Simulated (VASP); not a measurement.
A 71-atom supercell of GaN (wurtzite) holds Si on the Ga site with a neighbouring N vacancy in charge state +1. Its energy is computed twice, with the total moment held at 1 and at 3 μB, each time at fixed atomic positions from a PBE relaxation for that state. The energies are single-point HSE06 screened hybrid, VASP's PBE PAW potentials (set 64) (plane waves; VASP) values and carry that method's errors. Settings: PREC = Normal, LREAL = Auto, ISYM = 0, NELECT = 283.0, EDIFF = 1E-5, 400 eV cut-off, 1×1×1 Γ-centred mesh, Gaussian smearing of 0.050 eV, potentials Ga N Si.

The cell is charged, with a uniform compensating background. The supercell is sampled at Γ alone, which is coarse: total energies, pressure and levels can be off, energies of defects by several tenths of an eV.

**Question.** Which spin state lies lower, and by how much?

**Answer.** The state with 1 μB lies lower, by 3.06 eV.

The cell is a supercell with a defect, built from GaN (wurtzite). The cell's shape comes from a PBE relaxation.
